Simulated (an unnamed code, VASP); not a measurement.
# ZnSe (ZnSe, zinc blende, strained to GaAs (110)): VASP beside the unnamed code, part 2 of 2

Wanted: the spread between two codes on one cell, functional and k mesh. The cell is generated by rule, not measured, and may not be a known phase. Of the first pair: The structure shown is the start of the unnamed-code relaxation below; VASP solves that cell, so the two are compared at the walk's first step.

VASP 6.6.1 and the unnamed code.

So far. Step 3 (VASP: single point, PBEsol, start cell, pair 1): The run ends at a pressure of -0.91 GPa, with forces up to 0.021 eV/Å.

### Step 6. VASP: single point, PBEsol, cell relaxed in part, pair 2

Level of this step: PBEsol; plane waves and PAW (Zn, Se); invented cell (VASP).

The same cell, functional and mesh now go to VASP, with its own data sets.

File INCAR:

```
SYSTEM = ZnSe
PREC = Accurate
ENCUT = 500
EDIFF = 1E-06
NELM = 120
ISMEAR = 0
SIGMA = 0.01
LREAL = .FALSE.
ALGO = Normal
GGA = PS
NBANDS = 24
LORBIT = 11
LWAVE = .FALSE.
LCHARG = .FALSE.
ISIF = 2
LASPH = .TRUE.
GGA_COMPAT = .FALSE.
EFERMI = MIDGAP
KPAR = 2
```

File POSCAR:

```
ZnSe
1.0
    3.9972746340      0.0000000000      0.0000000000
    0.0000000000      5.6530000000      0.0000000000
    0.0000000000      0.0000000000      3.9727952774
Zn Se
2 2
Direct
    0.0000000000      0.9993987993      0.0000000000
    0.5000000000      0.4993987993      0.5000000000
    0.5000000000      0.7506012007      0.0000000000
    0.0000000000      0.2506012007      0.5000000000
```

File KPOINTS:

```
Automatic mesh
0
Gamma
8 6 8
0 0 0
```

Potentials, in the order of the species: Zn and Se (PBE family, release 64).

The run is started by

```
mpirun -np 2 vasp_std
```

Numbers of over 12 decimals in the logs are rounded to 6 here.

Output:

```text
[banner, memory and clock lines left out]
running    2 mpi-ranks, on    1 nodes
[...]
[... a notice as in an earlier step ...]

 LDA part: xc-table for (Slater+PW92), standard interpolation
 POSCAR, INCAR and KPOINTS ok, starting setup
[...]
entering main loop
       N       E                     dE             d eps       ncg     rms          rms(c)
DAV:   1     0.221903672939E+03    0.22190E+03   -0.16877E+04  4800   0.168E+03
DAV:   2     0.484111253455E+01   -0.21706E+03   -0.21010E+03  5104   0.343E+02
DAV:   3    -0.138565899120E+02   -0.18698E+02   -0.18612E+02  6056   0.102E+02
DAV:   4    -0.141542358415E+02   -0.29765E+00   -0.29755E+00  5240   0.135E+01
[...]
DAV:  11    -0.135471575124E+02   -0.63293E-04   -0.16440E-04  5520   0.104E-01    0.121E-02
DAV:  12    -0.135471551069E+02    0.24055E-05   -0.50117E-05  6752   0.130E-01    0.417E-03
DAV:  13    -0.135471554965E+02   -0.38966E-06   -0.62095E-06  5376   0.352E-02
   1 F= -.13547155E+02 E0= -.13547155E+02  d E =0.000000E+00
```

Parts of OUTCAR (step 6):

```text
  Total       -0.1203325     -0.0612855      0.1382985      0.0000000      0.0000000      0.0000000
  in kB       -2.1476041     -1.0937785      2.4682483      0.0000000      0.0000000      0.0000000
  external PRESSURE =      -0.2577114 kB  Pullay stress =       0.0000000 kB

 POSITION                                       TOTAL-FORCE (eV/Angst)
 -----------------------------------------------------------------------------------
      0.00000      5.64960      0.00000        -0.000000      0.004097      0.000000
      1.99864      2.82310      1.98640        -0.000000      0.004097      0.000000
      1.99864      4.24315      0.00000        -0.000000     -0.004097     -0.000000
      0.00000      1.41665      1.98640         0.000000     -0.004097     -0.000000
 -----------------------------------------------------------------------------------
    total drift:                                0.000000      0.000768     -0.000011

  FREE ENERGIE OF THE ION-ELECTRON SYSTEM (eV)
  ---------------------------------------------------
  free  energy   TOTEN  =       -13.5471554965 eV

  energy  without entropy=      -13.5471554965  energy(sigma->0) =      -13.54715550

[... 1 part as in an earlier step ...]

[... 2 further parts left out ...]
[key lines of the parts left out:]
E-fermi :   2.2321
```

The run ends at a pressure of -0.03 GPa, with forces up to 0.0041 eV/Å.

### Step 7. Differences

What differs besides the data sets and the points named for the pairs above, as far as they apply: the data sets hold 56 valence electrons in the unnamed code (on its default PAW (the set named soft_2) files) and 36 in VASP; the cutoff is 420 eV in the unnamed code and 500 eV in VASP; the unnamed code's pressure holds a Pulay correction, VASP's none. Total energies have different zeros and are not compared.

Compared:

```
              quantity  unnamed  VASP  difference
        pressure (GPa)   -0.28  -0.03       -0.25
gap on the k mesh (eV)   1.199  1.202      -0.004
```

A gap on the mesh is an upper bound, since the band edges may lie between its points.

### Step 8. The unnamed code: relaxation, PBE

This run makes the geometry at which the two programs are then compared. The cell compared in this pair holds 92.54 Å³, against 89.77 Å³ for the pair before.

The structure compared here is the end of the unnamed-code relaxation.

File input.yaml:

```yaml
crystal:
  lattice:
    - [3.997274634, 0.0, 0.0]
    - [0.0, 5.653, 0.0]
    - [0.0, 0.0, 4.0131845366]
  atoms:
    - { symbol: Zn, position: [0.0, 0.0, 0.0] }
    - { symbol: Se, position: [0.5, 0.75, 0.0] }
    - { symbol: Zn, position: [0.5, 0.5, 0.5] }
    - { symbol: Se, position: [0.0, 0.25, 0.5] }
hamiltonian:
  xc: pbe
kpoints:
  mp_grid: { grid: [8, 6, 8] }
scf:
  occupations: { method: fixed }
  convergence: { dr2_threshold: 1.0e-09 }
output:
  eigenvalues: true
relax:
  cell: { fix: [a, b, alpha, beta, gamma] }
  f_tol: 0.01
  max_steps: 40
checkpoint:
  write: pbe.b.run
  compress: false
  write_wavefunctions: false
```

The run is started by

```
dft run input.yaml --threads 8 --pin off --max-ram 16384MiB --backend cpu --events-out ev --progress --plain --runs-dir out
```

Output:

```text
[...]
Crystal: 4 atoms, lattice volume = 90.684 Å³
Basis set: ecut = 420 eV, 1787 PW (Γ), exchange–correlation on 54×80×54 points (8 copies of the dense FFT grid, shifted against one another)
Bands: 34, of which v1, the nominal top of the filled ones, is band 28 counted from 1 (27 counted from 0)
Symmetry: 8 space group operations
[...]
--- Relaxed structure (3 steps of the walk, 3 accepted, 1 SCFs on fresh bases) ---
[...]
cell:  # Å, volume = 92.5356 Å³
    - [3.997274634, 0, 0.0]
    - [0, 5.653, 0.0]
    - [0.0, 0.0, 4.095112]
  atoms:
    - { symbol: Zn, position: [0, 0.00210464, 0.0] }
    - { symbol: Se, position: [0.500000, 0.747895, 0.0] }
    - { symbol: Zn, position: [0.500000, 0.502105, 0.5] }
    - { symbol: Se, position: [0, 0.247895, 0.5] }
[key lines of the parts left out:]
SCF converged after 7 iterations
Free energy (F): -17579.061055 eV
Fermi energy:    6.608055 eV
P = ⅓ Tr σ = 1.0504 GPa (10.504 kbar)
```

The job ended after 24 s (8 threads of Intel Xeon at 2.70GHz, shared host; peak memory 0.68 GiB).

### Step 9. VASP: single point, PBE, cell relaxed in part

The same cell, functional and mesh now go to VASP, with its own data sets.

Edit INCAR of step 6 so:

```diff
@@ -9,3 +9,3 @@
 ALGO = Normal
-GGA = PS
+GGA = PE
 NBANDS = 24
```

File POSCAR:

```
ZnSe
1.0
    3.9972746340      0.0000000000      0.0000000000
    0.0000000000      5.6530000000      0.0000000000
    0.0000000000      0.0000000000      4.0951116515
Zn Se
2 2
Direct
    0.0000000000      0.0021046428      0.0000000000
    0.5000000000      0.5021046428      0.5000000000
    0.5000000000      0.7478953572      0.0000000000
    0.0000000000      0.2478953572      0.5000000000
```

KPOINTS is that of step 6.

The run is started by

```
mpirun -np 2 vasp_std
```

Output:

```text
[banner, memory and clock lines left out]
running    2 mpi-ranks, on    1 nodes
[...]
LDA part: xc-table for (Slater+PW92), standard interpolation
 POSCAR, INCAR and KPOINTS ok, starting setup
[...]
entering main loop
       N       E                     dE             d eps       ncg     rms          rms(c)
DAV:   1     0.221920086640E+03    0.22192E+03   -0.16821E+04  4800   0.166E+03
DAV:   2     0.624236073353E+01   -0.21568E+03   -0.20874E+03  5176   0.341E+02
DAV:   3    -0.123351746286E+02   -0.18578E+02   -0.18494E+02  5920   0.102E+02
DAV:   4    -0.126273109470E+02   -0.29214E+00   -0.29204E+00  5400   0.133E+01
[...]
DAV:  12    -0.120508078048E+02   -0.47339E-05   -0.10837E-05  6696   0.512E-02    0.603E-03
DAV:  13    -0.120508089280E+02   -0.11232E-05   -0.64353E-06  5160   0.206E-02    0.221E-03
DAV:  14    -0.120508088534E+02    0.74565E-07   -0.30930E-07  3304   0.693E-03
   1 F= -.12050809E+02 E0= -.12050809E+02  d E =0.000000E+00
```

From OUTCAR (step 9):

```text
  Total        1.1771444      0.8748211      0.1306767      0.0000000      0.0000000      0.0000000
  in kB       20.3812866     15.1468076      2.2625597      0.0000000      0.0000000      0.0000000
  external PRESSURE =      12.5968846 kB  Pullay stress =       0.0000000 kB

 POSITION                                       TOTAL-FORCE (eV/Angst)
 -----------------------------------------------------------------------------------
      0.00000      0.01190      0.00000         0.000000     -0.000739      0.000000
      1.99864      2.83840      2.04756         0.000000     -0.000739      0.000000
      1.99864      4.22785      0.00000        -0.000000      0.000739      0.000000
      0.00000      1.40135      2.04756         0.000000      0.000739      0.000000
 -----------------------------------------------------------------------------------
    total drift:                                0.000000     -0.002017      0.000030

  FREE ENERGIE OF THE ION-ELECTRON SYSTEM (eV)
  ---------------------------------------------------
  free  energy   TOTEN  =       -12.0508088534 eV

  energy  without entropy=      -12.0508088534  energy(sigma->0) =      -12.05080885

[... 1 part as in an earlier step ...]

[... 2 further parts left out ...]
[key lines of the parts left out:]
E-fermi :   2.1092
```

The run ends at a pressure of 1.26 GPa, with forces up to 7.4e-4 eV/Å.

### Step 10. Side by side

What differs besides the data sets and the points named for the pairs above, as far as they apply: the data sets hold 56 valence electrons in the unnamed code (on its default PAW (the set named soft_2) files) and 36 in VASP. Total energies have different zeros and are not compared.

Compared:

```csv
quantity,unnamed code,VASP,difference
pressure (GPa),1.05,1.26,-0.21
gap on the k mesh (eV),1.163,1.164,-0.001
```

A gap on the mesh is an upper bound, since the band edges may lie between its points.

### Step 11. Outcome

```
r.m.s. force difference (single point, PBEsol, start cell, pair 1)                   : 0.32 meV/Å
difference in gap on the k mesh (single point, PBEsol, cell relaxed in part, pair 2) : -0.0038 eV
difference in gap on the k mesh (single point, PBE, cell relaxed in part)            : -0.0010 eV
```

The difference in gap on the k mesh is -0.0038 eV (single point, PBEsol, cell relaxed in part, pair 2), within the 0.08 eV picked in this series as the mark of a large difference. The data sets hold unlike numbers of valence electrons (56 in the unnamed code and 36 in VASP), so part of the differences may come from the potentials. 1 further pair of this series is not shown here. How closely two codes agree says nothing of how well the functional describes the real material.

[Lines on the potential files, build, host, timing and source positions are cut from VASP's logs without a mark.]

[Logs are printed without paths, hosts, clocks, repeated set-up lines and the standing remarks that a program may print on its own settings, such as how far it seeks lower states.]

[Hosts, paths, dates, database ids (printed as entryN), source tags and the programs' standing remarks are cut or masked in the printed files.]

[VASP runs that did not converge can be left out without a line of their own.]
